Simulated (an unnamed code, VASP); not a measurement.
## GaN in two plane-wave programs

Wanted: the spread between two codes on one cell, functional and k mesh. The structure shown is the end of the unnamed-code relaxation below.

Main program and level: unnamed code; plane waves, with VASP 6.6.1 beside it; PBE.

## (1) The structure

The cell holds 2 atoms: 1 Ga and 1 N. Its edges and angles: a = 3.212 Å, b = 3.212 Å, c = 23.800 Å, α = 90.0°, β = 90.0°, γ = 120.0°. Vacuum lies along c.

As a file:

```
Ga N
1.0
     3.21213    0.00000    0.00000
    -1.60606    2.78178    0.00000
     0.00000    0.00000   23.80000
Ga N
1 1
Direct
  0.33333 0.66667 0.42017
  0.66667 0.33333 0.42017
```

## (2) the unnamed code: relaxation, PBE

The unnamed code runs on its PAW soft_1 files.

This run makes the geometry at which the two programs are then compared.

The input, input.yaml:

```yaml
crystal:
  lattice:
    - [3.2123894778, 0.0, 0.0]
    - [-1.6061947389, 2.7820108947, 0.0]
    - [0.0, 0.0, 23.8]
  atoms:
    - { symbol: Ga, position: [0.3333333333, 0.6666666667, 0.4201680672] }
    - { symbol: "N", position: [0.6666666667, 0.3333333333, 0.4201680672] }
  periodic: [true, true, false]
kpoints:
  mp_grid: { grid: [9, 9, 1] }
hamiltonian:
  xc: pbe
  pseudopotentials: { kind: paw, paw: { folder: soft_1 } }
scf:
  occupations: { method: fixed }
output:
  forces: true
  stress: true
  eigenvalues: true
relax:
  adjacent_minimum: "off"
  f_tol: 0.001
  max_steps: 60
  cell: { stress_2d_tol: 0.002 }
```

On the command line:

```console
dft run input.yaml --threads 4 --pin off --max-ram 16384MiB --backend cpu --events-out ev --progress --plain --runs-dir out
```

Numbers of over 12 decimals in the logs are rounded to 6 here.

What it wrote:

```text
Engine: dft, x86_64-unknown-linux-gnu
Pseudopotentials: kind: paw
Pseudopotential: Ga, paw, valence charge 13, recommended cutoff 420 eV (normal), soft_1/Ga.paw
Pseudopotential: N, paw, valence charge 5, recommended cutoff 420 eV (normal), soft_1/N.paw
Functional definition: PBE
  parameter kappa = 0.804
  parameter beta = 0.066725
  exchange = pbe_x(kappa = kappa, mu = beta*pi^2/3)
  correlation = pbe_c(beta = beta)
Crystal: 2 atoms, lattice volume = 212.698 Å³
Basis set: ecut = 420 eV, 4207 PW (Γ), exchange–correlation on 48×48×320 points (8 copies of the dense FFT grid, shifted against one another)
Bands: 13, of which v1, the nominal top of the filled ones, is band 9 counted from 1 (8 counted from 0)
Symmetry: 12 space group operations
Space group: P-6m2 (ITA 187), of the structure as read, at distance tolerance 6.0e-5 Å
k-points: 12 of 81 (time reversal used)
Non-local potential: Ga, projectors of the file, l = 0: 2, l = 1: 2, l = 2: 3, l = 3: 1
Non-local potential: N, projectors of the file, l = 0: 2, l = 1: 2, l = 2: 1
PAW form: soft (Blöchl's): semilocal exchange-correlation on the pseudo side does not see the compensation charge
PAW one-centre angular grid: Ga, 590 points (default); XC on 64 Gauss nodes
PAW one-centre angular grid: N, 110 points (default); XC on 64 Gauss nodes
Initial density: superposition of atomic densities (neutral atoms: chi_scale 0, normalization atom)
Initial wavefunctions: pseudopotential atomic-orbital guess
Functional: x = pbe(κ = 0.804, μ = 0.219515), c = pbe(β = 0.066725)
SCF iter   1: F=—  HF=-4170.024918 eV  |F-HF|=—  |Δ(HF+E_count)|=         —  Δρ=6.08e-2  dr2=1.02e1  ethr=3.10e-3  ⟨swp⟩=5.8  Hψ=903  notcnv=0  defer=23
preconditioner: auto → none  [insulator: Δε(μ)=4.307 eV  Ē_g=16.933 eV  n_scr=12 (ndim 8)  ℏωp=10.8 eV  f_vac=0.790  ε∞_Penn≈1.4]
SCF iter   2: F=—  HF=-4168.245977 eV  |F-HF|=—  |Δ(HF+E_count)|=    1.78e0  Δρ=4.67e-2  dr2=4.06e0  ethr=3.10e-3  ⟨swp⟩=4.2  Hψ=511  notcnv=0  defer=22
SCF iter   3: F=—  HF=-4167.227204 eV  |F-HF|=—  |Δ(HF+E_count)|=    1.02e0  Δρ=9.56e-3  dr2=1.16e-1  ethr=3.10e-3  ⟨swp⟩=3.0  Hψ=427  notcnv=0  defer=24
SCF iter   4: F=—  HF=-4167.228476 eV  |F-HF|=—  |Δ(HF+E_count)|=   1.27e-3  Δρ=3.94e-3  dr2=3.02e-2  ethr=6.44e-4  ⟨swp⟩=3.3  Hψ=349  notcnv=0  defer=24
SCF iter   5: F=—  HF=-4167.213467 eV  |F-HF|=—  |Δ(HF+E_count)|=   1.50e-2  Δρ=1.30e-3  dr2=5.01e-3  ethr=1.68e-4  ⟨swp⟩=3.0  Hψ=355  notcnv=0  defer=24
SCF iter   6: F=—  HF=-4167.212103 eV  |F-HF|=—  |Δ(HF+E_count)|=   1.36e-3  Δρ=6.39e-4  dr2=1.02e-3  ethr=2.78e-5  ⟨swp⟩=2.2  Hψ=221  notcnv=0  defer=24
SCF iter   7: F=—  HF=-4167.211844 eV  |F-HF|=—  |Δ(HF+E_count)|=   2.60e-4  Δρ=1.46e-4  dr2=5.04e-5  ethr=5.65e-6  ⟨swp⟩=2.9  Hψ=286  notcnv=0  defer=24
SCF iter   8: F=—  HF=-4167.211814 eV  |F-HF|=—  |Δ(HF+E_count)|=   2.93e-5  Δρ=2.61e-5  dr2=1.09e-6  ethr=2.80e-7  ⟨swp⟩=2.6  Hψ=256  notcnv=0  defer=24
iter 9 did not close the SCF: its close was put off until two iterations running show no level that it waits for move by more than its bar (scf_convergence_deferred on its scf_iter line)
SCF iter   9: F=-4167.211814 eV  HF=-4167.211814 eV  |F-HF|=1.17e-7  |Δ(HF+E_count)|=   4.28e-7  Δρ=8.32e-6  dr2=7.79e-8  ethr=5.56e-10  ⟨swp⟩=12.4  Hψ=1423  notcnv=0
iter 10 did not close the SCF: its close was put off until two iterations running show no level that it waits for move by more than its bar (scf_convergence_deferred on its scf_iter line)
SCF iter  10: F=-4167.211814 eV  HF=-4167.211814 eV  |F-HF|=5.50e-9  |Δ(HF+E_count)|=   4.72e-8  Δρ=1.80e-6  dr2=3.85e-9  ethr=4.33e-10  ⟨swp⟩=3.8  Hψ=728  notcnv=0
SCF iter  11: F=-4167.211814 eV  HF=-4167.211814 eV  |F-HF|=4.00e-11  |Δ(HF+E_count)|=   2.20e-9  Δρ=1.45e-7  dr2=2.53e-11  ethr=2.14e-11  ⟨swp⟩=2.8  Hψ=639  notcnv=0
SCF 1 converged in 11 iterations: F = -4167.211814 eV  dr2 = 2.53e-11
  greatest PAW one-centre occupation: 0.996 electrons in one spin orbital (limit 2), on the Ga atom at site 0 (counted from 0), in its partial waves of l = 2
relax step   1: F+E_penalty+E_count = -4167.21181397 eV  Δ(F+E_penalty+E_count) = +0.000e0 eV  max|allowed force component| = 7.864e-17 eV/Å  Δτ_max = 0.0000 Å  P = -0.016 N/m  Ω = 212.698 Å³  fix = [c, alpha, beta]  reactions: c -0.000 N/m  (11 SCF iters, dr2 threshold 1.00e-7 eV, accepted)
[...]
relax step   2: F+E_penalty+E_count = -4167.21181779 eV  Δ(F+E_penalty+E_count) = -3.825e-6 eV  max|allowed force component| = 3.701e-17 eV/Å  Δτ_max = 0.0000 Å  P = -0.008 N/m  Ω = 212.681 Å³  energy of the carried Pulay correction = +3.264e-6 eV  fix = [c, alpha, beta]  reactions: c -0.000 N/m  (4 SCF iters, dr2 threshold 6.64e-10 eV, accepted)
[...]
relax step   3: F+E_penalty+E_count = -4167.21182125 eV  Δ(F+E_penalty+E_count) = -3.462e-6 eV  max|allowed force component| = 7.050e-17 eV/Å  Δτ_max = 0.0000 Å  P = -0.000 N/m  Ω = 212.663 Å³  energy of the carried Pulay correction = +6.537e-6 eV  fix = [c, alpha, beta]  reactions: c -0.000 N/m  (5 SCF iters, dr2 threshold 1.67e-10 eV, accepted)
[...]
relax step   4: F+E_penalty+E_count = -4167.21181371 eV  Δ(F+E_penalty+E_count) = +7.542e-6 eV  max|allowed force component| = 7.050e-17 eV/Å  Δτ_max = 0.0000 Å  P = -0.000 N/m  Ω = 212.663 Å³  fix = [c, alpha, beta]  reactions: c -0.000 N/m  stress off target by 1.86e-4 N/m on what of the cell is left free  SCF on the basis re-selected at this cell (its energy is not comparable with the rows above)  (7 SCF iters)
basis re-selected at this cell: Δ(F+E_penalty+E_count) = +7.542e-6 eV, ΔP = -0.000 N/m vs the last step (what re-selecting the basis moved, of the pressure what is left beyond the Pulay correction that the steps carried, after the strain that the cell walked since its last selection, with what the two solves' SCF thresholds leave and, on support functions, any second-order correction that the steps lacked; it is no m [...]
SCF converged after 7 iterations
Free energy (F): -4167.211814 eV
Harris-Foulkes:  -4167.211814 eV  (|F-HF|=9.09e-12)
Internal energy: -4167.211814 eV  (E = F + TS)
E sigma→0 (E₀):  -4167.211814 eV
Fermi energy:    -5.293979 eV
--- Per-component energies (eV) ---
  E_band       = -269.326042
  E_kinetic    = 238.258867
  E_local      = -19278.448080  (includes V_loc(G=0)·N_el)
  E_nonlocal   = -55.985670
  E_hartree    = 9694.077071
  E_xc         = -121.207940
  E_vxc        = -129.228101  (∫ρ·V_xc dr)
  E_paw        = -2122.311971  (= ΣΔE_a)
  E_vpaw       = -432.077858  (= ΣTr[D̂ρ^β])
  E_aug_tail   = 0.000660  (compensation charges beyond the density's cutoff)
  E_ewald      = 7478.405248
  E_smearing   = -0.000000  (= −TS)
  E_closure    = 0.000000  (closes the sum)
  Σ components = -4167.211814   (vs F -4167.211814, Δ=0.00e0)
--- Forces (eV/Å), atoms counted from 1 ---
  atom   1  Ga    -0.00000000    -0.00000000    -0.00000000
  atom   2  N      0.00000000    -0.00000000    -0.00000000
  max |Σ_I F_I| component: 2.31e-16 eV/Å
--- 2D stress c σ (N/m, compression-positive) ---
       -0.000186      -0.000000       0.000000
        0.000000      -0.000186       0.000000
        0.000000       0.000000      -0.000000
  P = ½ c Tr σ = -0.0002 N/m
--- Band table (eV; the first three rows and the last of 12) ---
  k-point 0: bands = [... 5 lower, -17.7568, -7.8617, -5.5925, -5.5925, -3.1385, -0.5275 (-0.5304°), -0.1463, 0.5902]
  k-point 1: bands = [... 5 lower, -17.6895, -7.6685, -6.5986, -5.8365, -2.4214, -0.3626 (-0.3645°), 0.1571, 0.7866]
  k-point 2: bands = [... 5 lower, -17.4703, -8.3582, -7.1262, -6.4018, -1.3748, -0.0088 (-0.0091°), 0.9270, 1.3386]
  k-point 11: bands = [... 5 lower, -16.2241, -10.8423, -9.5342, -5.2940, -0.2256, 2.0873, 3.5795, 4.0464]
  ° read free of the cell's end (the report's vacuum.weakly_bound_levels)
--- Relaxed structure (3 steps of the walk, 3 accepted, 1 SCFs on fresh bases) ---
  F+E_penalty+E_count = -4167.21181371 eV   max|allowed force component| = 7.050e-17 eV/Å   (the final SCF, on the basis selected at the relaxed cell)
  cell:  # Å, volume = 212.6633 Å³
    - [3.212125, 0, 0]
    - [-1.606063, 2.781782, 0]
    - [0, 0, 23.8]
  atoms:
    - { symbol: Ga, position: [0.333333, 0.666667, 0.420168] }
    - { symbol: N, position: [0.666667, 0.333333, 0.420168] }
```

Wall time 2.5 s (4 threads of AMD EPYC 9R45 (Zen 5), shared host); peak memory 0.53 GiB.

## (3) VASP: single point, PBE, pair 1

The same cell, functional and mesh now go to VASP, with its own data sets.

Lines of VASP's logs that name or quote its potential files are left out.

The input, INCAR:

```
SYSTEM = GaN
PREC = Accurate
ENCUT = 520
EDIFF = 1E-06
NELM = 120
ISMEAR = 0
SIGMA = 0.01
LREAL = .FALSE.
ALGO = Normal
GGA = PE
NBANDS = 15
LORBIT = 11
LWAVE = .FALSE.
LCHARG = .FALSE.
ISIF = 2
LDIPOL = .TRUE.
IDIPOL = 3
DIPOL = 0.5 0.5 0.42
LVHAR = .TRUE.
LASPH = .TRUE.
GGA_COMPAT = .FALSE.
EFERMI = MIDGAP
NELMDL = -8
KPAR = 2
```

The input, POSCAR:

```
GaN
1.0
    3.2121250345      0.0000000000      0.0000000000
   -1.6060625173      2.7817818800      0.0000000000
    0.0000000000      0.0000000000     23.8000000000
Ga N
1 1
Direct
    0.3333333333      0.6666666667      0.4201680672
    0.6666666667      0.3333333333      0.4201680672
```

The input, KPOINTS:

```
Automatic mesh
0
Gamma
9 9 1
0 0 0
```

Potentials, in the order of the species: Ga_d and N (PBE family, release 64).

On the command line:

```console
mpirun -np 2 vasp_std
```

What it wrote:

```text
[banner, memory and clock lines left out]
running    2 mpi-ranks, on    1 nodes
 distrk:  each k-point on    1 cores,    2 groups
 distr:  one band on    1 cores,    1 groups

 POSCAR found type information on POSCAR GaN
 POSCAR found :  2 types and       2 ions
 LDA part: xc-table for (Slater+PW92), standard interpolation
 POSCAR, INCAR and KPOINTS ok, starting setup
 FFT: planning ... GRIDC
 FFT: planning ... GRID_SOFT
 FFT: planning ... GRID
 WAVECAR not read
 entering main loop
       N       E                     dE             d eps       ncg     rms          rms(c)
DAV:   1     0.119629580910E+03    0.11963E+03   -0.75785E+03   368   0.957E+02
DAV:   2     0.751595198522E+01   -0.11211E+03   -0.10450E+03   451   0.217E+02
DAV:   3    -0.135063997722E+02   -0.21022E+02   -0.20655E+02   478   0.903E+01
DAV:   4    -0.143549228134E+02   -0.84852E+00   -0.84774E+00   443   0.220E+01
DAV:   5    -0.143668782910E+02   -0.11955E-01   -0.11955E-01   485   0.246E+00
DAV:   6    -0.143670534310E+02   -0.17514E-03   -0.17514E-03   477   0.283E-01
DAV:   7    -0.143670565918E+02   -0.31608E-05   -0.31608E-05   475   0.371E-02
DAV:   8    -0.143670567412E+02   -0.14940E-06   -0.14943E-06   403   0.731E-03    0.888E+00
DAV:   9    -0.114836020090E+02    0.28835E+01   -0.11015E+01   569   0.494E+01    0.302E+00
DAV:  10    -0.115188992535E+02   -0.35297E-01   -0.90371E-01   458   0.876E+00    0.224E+00
DAV:  11    -0.114884182959E+02    0.30481E-01   -0.38488E-01   503   0.102E+01    0.135E+00
DAV:  12    -0.114565875381E+02    0.31831E-01   -0.15177E-01   609   0.662E+00    0.427E-01
DAV:  13    -0.114578374847E+02   -0.12499E-02   -0.11039E-02   374   0.816E-01    0.449E-01
DAV:  14    -0.114587147310E+02   -0.87725E-03   -0.21956E-02   512   0.228E+00    0.498E-01
[...]
DAV:  21    -0.114544181761E+02   -0.52457E-04   -0.20397E-04   402   0.105E-01    0.114E-01
DAV:  22    -0.114543463276E+02    0.71848E-04   -0.11211E-04   478   0.167E-01    0.683E-02
DAV:  23    -0.114544132432E+02   -0.66916E-04   -0.35046E-04   483   0.302E-01    0.122E-02
DAV:  24    -0.114544594696E+02   -0.46226E-04   -0.37601E-05   416   0.667E-02    0.150E-02
DAV:  25    -0.114544764070E+02   -0.16937E-04   -0.34232E-06   418   0.134E-02    0.897E-03
DAV:  26    -0.114544884805E+02   -0.12074E-04   -0.72891E-07   345   0.941E-03    0.285E-03
DAV:  27    -0.114544905285E+02   -0.20480E-05   -0.49150E-07   355   0.121E-02    0.730E-04
DAV:  28    -0.114544915032E+02   -0.97472E-06   -0.22939E-07   306   0.323E-03
   1 F= -.11454492E+02 E0= -.11454492E+02  d E =0.000000E+00
```

[end of part 1 of 2]

[Lines on the potential files, build, host, timing and source positions are cut from VASP's logs without a mark.]

[Logs are printed without paths, hosts, clocks, repeated set-up lines and the standing remarks that a program may print on its own settings, such as how far it seeks lower states.]

[Hosts, paths, dates, database ids (printed as entryN), source tags and the programs' standing remarks are cut or masked in the printed files.]

[VASP runs that did not converge can be left out without a line of their own.]
